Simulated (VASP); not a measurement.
Here is the system:

```xyz
2
Lattice="0.0000 2.4946 2.4946 2.4946 0.0000 2.4946 2.4946 2.4946 0.0000" Properties=species:S:1:pos:R:3 pbc="T T T"
In     0.0000     0.0000     0.0000
N      1.2473     1.2473     1.2473
```

The numbers are results of PBEsol GGA, VASP's PBE PAW potentials (set 64) (plane waves; VASP), not measurements. Run with 600 eV cut-off, 12×12×12 Γ-centred mesh, first-order Methfessel-Paxton smearing of 0.10 eV, potentials In_d N.

Stress in GPa, positive for a compressed cell; the cube axes lie along x, y and z, and the ions stay on their sites.

```json
[
 {"strain": "none", "σxx": "-0.06", "σyy": "-0.06", "σzz": "-0.06"},
 {"strain": "εxx = +2.0 %, εyy = +2.0 %, εzz = +2.0 %", "σxx": "-7.04", "σyy": "-7.04", "σzz": "-7.04"},
 {"strain": "εxx = -0.5 %, εzz = -0.5 %", "σxx": "1.41", "σyy": "1.14", "σzz": "1.41"}
]
```

Q: Fit C11 and C12 to these rows, and predict the stress for εyy = +3.0 %.

A: Least squares on Δσ_i = −C11 ε_i − C12 (ε_j + ε_k) over all components shown gives C11 = 153 GPa and C12 = 99 GPa, and so σxx, σyy, σzz = -3.03, -4.65, -3.03 GPa. The run gave -3.20, -5.08, -3.20 GPa; the difference holds the non-linear terms and numerical noise. The fitted C11 and C12 are effective values, set mostly by the 2 % expansion, which softens the crystal; the elastic constants at small strain are higher.

Left out are shears, moved atoms, failed runs and, from the fit, strains over 2.5 %.

The compound is InN in the zinc blende structure, a metastable form; wurtzite is the usual one.
